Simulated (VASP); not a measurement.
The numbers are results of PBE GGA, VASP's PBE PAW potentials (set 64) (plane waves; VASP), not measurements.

VASP input:

**KPOINTS**
```
Automatic mesh
0
Gamma
9 9 2
0 0 0
```

### INCAR
```
# general
SYSTEM  = MoS2
PREC    = Accurate
ENCUT   = 500
LREAL   = .FALSE.
LASPH   = .TRUE.

# electronic loop
EDIFF   = 1E-6
NELM    = 100
ALGO    = Normal
LMAXMIX = 4

# smearing
ISMEAR  = 0
SIGMA   = 0.05

# functional
GGA     = PE

# ions
IBRION  = 2
NSW     = 40
ISIF    = 3
EDIFFG  = -0.02
PSTRESS = 300

# output
LWAVE   = .FALSE.
LCHARG  = .FALSE.
```

### POSCAR
```
MoS2
1.0
  1.4970303327  -2.5929295663   0.0000000000
  1.4970303327   2.5929295663   0.0000000000
  0.0000000000   0.0000000000  10.8756780841
Mo S
2 4
direct
  0.3333330000   0.6666670000   0.2500000000
  0.6666670000   0.3333330000   0.7500000000
  0.3333330000   0.6666670000   0.8950865326
  0.6666670000   0.3333330000   0.3950865326
  0.6666670000   0.3333330000   0.1049134674
  0.3333330000   0.6666670000   0.6049134674
```

POTCAR, in this order: Mo_sv S (PBE.64 set). Program: vasp_std.

The run wrote:

**OSZICAR**
```
       N       E                     dE             d eps       ncg     rms          rms(c)
DAV:   1     0.470285684329E+03    0.47029E+03   -0.29677E+04  1568   0.160E+03
DAV:   2    -0.179979245677E+02   -0.48828E+03   -0.47859E+03  1812   0.421E+02
DAV:   3    -0.437009679891E+02   -0.25703E+02   -0.25137E+02  1964   0.833E+01
DAV:   4    -0.441391858122E+02   -0.43822E+00   -0.43701E+00  1806   0.111E+01
DAV:   5    -0.441480097863E+02   -0.88240E-02   -0.88198E-02  1896   0.150E+00    0.436E+01
DAV:   6    -0.422887964575E+02    0.18592E+01   -0.13705E+01  1689   0.213E+01    0.163E+01
DAV:   7    -0.421566763037E+02    0.13212E+00   -0.72383E+00  1660   0.135E+01    0.962E+00
DAV:   8    -0.418099169357E+02    0.34676E+00   -0.18079E+00  1798   0.751E+00    0.400E+00
DAV:   9    -0.418273441656E+02   -0.17427E-01   -0.15496E-01  1940   0.189E+00    0.179E+00
DAV:  10    -0.418149874853E+02    0.12357E-01   -0.85788E-02  1761   0.165E+00    0.366E-01
DAV:  11    -0.418150638461E+02   -0.76361E-04   -0.40361E-03  1768   0.356E-01    0.294E-01
DAV:  12    -0.418150259656E+02    0.37881E-04   -0.29219E-04  1755   0.922E-02    0.162E-01
DAV:  13    -0.418150054158E+02    0.20550E-04   -0.18464E-04  1844   0.734E-02    0.554E-02
DAV:  14    -0.418150073020E+02   -0.18862E-05   -0.15385E-05  1555   0.221E-02    0.371E-02
DAV:  15    -0.418150058328E+02    0.14692E-05   -0.43757E-06  1515   0.133E-02    0.122E-02
DAV:  16    -0.418150055376E+02    0.29520E-06   -0.88725E-07  1122   0.543E-03
   1 F= -.26005498E+02 E0= -.26005145E+02  d E =-.260055E+02
```

File OUTCAR:
```
------------------------ aborting loop because EDIFF is reached ----------------------------------------
  FORCE on cell =-STRESS in cart. coord.  units (eV):
  Direction    XX          YY          ZZ          XY          YZ          ZX
  --------------------------------------------------------------------------------------
  Total       15.7819072     15.7818703     15.7465435      0.0000000     -0.0000000      0.0000000
  in kB      299.4762646    299.4755646    298.8052057      0.0000000     -0.0000000      0.0000000
  external PRESSURE =      -0.7476550 kB  Pullay stress =     300.0000000 kB
  volume of cell :       84.43
      direct lattice vectors                 reciprocal lattice vectors
     1.497030333 -2.592929566  0.000000000     0.333994568 -0.192832079  0.000000000
     1.497030333  2.592929566  0.000000000     0.333994568  0.192832079  0.000000000
     0.000000000  0.000000000 10.875678084     0.000000000  0.000000000  0.091948290
 POSITION                                       TOTAL-FORCE (eV/Angst)
 -----------------------------------------------------------------------------------
      1.49703      0.86431      2.71892        -0.000000      0.000000      0.000000
      1.49703     -0.86431      8.15676         0.000000      0.000000      0.000000
      1.49703      0.86431      9.73467         0.000000     -0.000000     -0.005664
      1.49703     -0.86431      4.29683         0.000000     -0.000000     -0.005664
      1.49703     -0.86431      1.14101        -0.000000      0.000000      0.005664
      1.49703      0.86431      6.57884        -0.000000      0.000000      0.005664
 -----------------------------------------------------------------------------------
    total drift:                                0.000000      0.001466     -0.000030
  FREE ENERGIE OF THE ION-ELECTRON SYSTEM (eV)
  ---------------------------------------------------
  free  energy   TOTEN  =       -41.8150055376 eV

  energy  without entropy=      -41.8142984092  energy(sigma->0) =      -41.81465197
  enthalpy is  TOTEN    =       -26.0054983603 eV   P V=       15.8095071772

 reached required accuracy - stopping structural energy minimisation
```
(Selected blocks of OUTCAR.)

**OUTCAR**
```
 val. band max:       11.3188645279   @ k =   0.0000   0.0000   0.5000

 cond. band min:      11.4714680503   @ k =   0.0000   0.0000   0.0000


 Fermi energy:        11.4627910370

 k-point     1 :       0.0000    0.0000    0.0000
  band No.  band energies     occupation
      1     -50.4172      2.00000
      2     -50.4172      2.00000
      3     -24.7122      2.00000
      4     -24.7109      2.00000
      5     -24.2501      2.00000
      6     -24.2501      2.00000
      7     -24.2501      2.00000
      8     -24.2501      2.00000
      9      -5.4651      2.00000
     10      -4.4362      2.00000
     11      -4.1867      2.00000
     12      -2.5218      2.00000
     13       2.5908      2.00000
     14       5.1096      2.00000
     15       6.1215      2.00000
     16       7.6423      2.00000
     17       7.6423      2.00000
     18       7.7024      2.00000
     19       7.7024      2.00000
     20       8.8241      2.00000
     21       8.8242      2.00000
     22       9.0316      2.00000
     23       9.0752      2.00000
     24       9.0753      2.00000
     25      10.9737      2.00000
     26      11.4715      0.80613
     27      13.1148      0.00000
     28      13.1149      0.00000
     29      13.3141      0.00000
     30      13.3179      0.00000
     31      13.4350      0.00000

 k-point     2 :       0.1111   -0.0000    0.0000
  band No.  band energies     occupation
      1     -50.4075      2.00000
      2     -50.4075      2.00000
      3     -24.6950      2.00000
      4     -24.6938      2.00000
      5     -24.3339      2.00000
      6     -24.3339      2.00000
      7     -24.2687      2.00000
      8     -24.2687      2.00000
      9      -5.2300      2.00000
     10      -4.2901      2.00000
     11      -3.9566      2.00000
     12      -2.4609      2.00000
     13       2.8509      2.00000
     14       5.3582      2.00000
     15       5.8153      2.00000
     16       7.1253      2.00000
     17       7.2596      2.00000
...
```

Without a dispersion term in the relaxation, distances and binding between the weakly bound layers, chains or molecules are unreliable, and so is what depends on them.

The compound is MoS2 in the 2H layered structure. It was relaxed first under an external pressure of 30 GPa.
